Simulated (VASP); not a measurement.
Calculation: PBE GGA, VASP's PBE PAW potentials (set 64) (plane waves; VASP 6.6.1). For the first row: Settings: 520 eV cut-off, 7×7×7 Γ-centred mesh, Gaussian smearing of 0.050 eV, potentials Ba_sv Te.

| system | energy (eV/atom) |
|---|---|
| BaTe (rock salt) | -4.3147 |
| Ba atom | -0.0424 |
| Te atom | -0.7238 |

Atoms are spin-polarised in a large box without symmetry, with the spin fixed by Hund's rule, and may not be in the lowest state of each functional; no zero-point energy is added.  Spin-orbit coupling is left out, which shifts such energies by up to tenths of an eV for the heavy elements here.

### Question
What is the cohesive energy per atom of BaTe?

### Answer
The references average (1×(-0.0424) + 1×(-0.7238))/2 = -0.3831 eV, so the cohesive energy is -0.3831 − (-4.3147) = 3.932 eV/atom.
